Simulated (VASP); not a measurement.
VASP runs on Ir$_{2}$RbAs$_{2}$ (space group I4/mmm) share one base input (LDA (Ceperley-Alder, Perdew-Zunger), plane waves, VASP's LDA PAW potentials (set 64)) and change the settings named in each case.

**KPOINTS**
```
Automatic mesh
0
Gamma
6 6 6
0 0 0
```

### POSCAR
```
Rb(AsIr)2
7.5718380
 -0.2663824820   0.2663824820   0.9263264745
  0.2663824820  -0.2663824820   0.9263264745
  0.2663824820   0.2663824820  -0.9263264745
Rb As Ir
1 2 2
direct
  0.0000000000   0.0000000000   0.0000000000
  0.3488000000   0.3488000000   0.0000000000
  0.6512000000   0.6512000000   0.0000000000
  0.7500000000   0.2500000000   0.5000000000
  0.2500000000   0.7500000000   0.5000000000
```

### INCAR
```
ENCUT=300
EDIFF=1E-6
SIGMA=0.272   ! width (eV)
PREC=Accurate
ISIF=2
LMAXMIX=6   ! l cut-off of mixed one-centre charges
ALGO=Normal
SYSTEM=Rb(AsIr)2
LCHARG=.False.
LREAL=.False.   ! projection in real space or not
ISMEAR=0   ! Gaussian
LASPH=.True.   ! aspherical one-centre terms
NELM=100   ! most electronic steps
LWAVE=.False.
```

POTCAR, in this order: Rb_sv As Ir (LDA.64 set). Program: vasp_std.

| change | E(σ→0) (eV/atom) | pressure (GPa) | largest force (eV/Å) | −TS (eV) |
|---|---|---|---|---|
| base run | -6.9344 | -3.85 | 0.090 | -0.0533 |
| GGA = PS, POTCAR Rb_sv As Ir (PBE.64 set) | (withheld) | (withheld) | (withheld) | (withheld) |
| GGA_COMPAT = .FALSE., LNONCOLLINEAR = .TRUE., LSORBIT = .TRUE., MAGMOM = 0.0 0.0 0.0 0.0 0.0 0.0 0.0 0.0 0.0 0.0 0.0 0.0 0.0 0.0 0.0, program vasp_ncl | (withheld) | (withheld) | (withheld) | (withheld) |
| KPOINTS 8×8×8 Γ-centred mesh | -6.9343 | -3.82 | 0.109 | -0.0567 |

Task: Fill in the missing entries.

Result: 
- GGA_COMPAT = .FALSE., LNONCOLLINEAR = .TRUE., LSORBIT = .TRUE., MAGMOM = 0.0 0.0 0.0 0.0 0.0 0.0 0.0 0.0 0.0 0.0 0.0 0.0 0.0 0.0 0.0, program vasp_ncl, E(σ→0) (eV/atom): -7.0819
- GGA_COMPAT = .FALSE., LNONCOLLINEAR = .TRUE., LSORBIT = .TRUE., MAGMOM = 0.0 0.0 0.0 0.0 0.0 0.0 0.0 0.0 0.0 0.0 0.0 0.0 0.0 0.0 0.0, program vasp_ncl, pressure (GPa): -3.65
- GGA_COMPAT = .FALSE., LNONCOLLINEAR = .TRUE., LSORBIT = .TRUE., MAGMOM = 0.0 0.0 0.0 0.0 0.0 0.0 0.0 0.0 0.0 0.0 0.0 0.0 0.0 0.0 0.0, program vasp_ncl, largest force (eV/Å): 0.030
- GGA_COMPAT = .FALSE., LNONCOLLINEAR = .TRUE., LSORBIT = .TRUE., MAGMOM = 0.0 0.0 0.0 0.0 0.0 0.0 0.0 0.0 0.0 0.0 0.0 0.0 0.0 0.0 0.0, program vasp_ncl, −TS (eV): -0.0565
- GGA = PS, POTCAR Rb_sv As Ir (PBE.64 set), E(σ→0) (eV/atom): -6.5934
- GGA = PS, POTCAR Rb_sv As Ir (PBE.64 set), pressure (GPa): -1.50
- GGA = PS, POTCAR Rb_sv As Ir (PBE.64 set), largest force (eV/Å): 0.111
- GGA = PS, POTCAR Rb_sv As Ir (PBE.64 set), −TS (eV): -0.0527

Energies of different potentials or functionals have different zeros.

The structure comes from a computed database's Ir2RbAs2 entry (I4/mmm); how it stands against other phases isn't given here. The cell was not relaxed at this level, forces remain on its atoms, its lattice was scaled by up to 2.5 %. The electron count is odd and the run is not spin-polarised, which forces a metal.
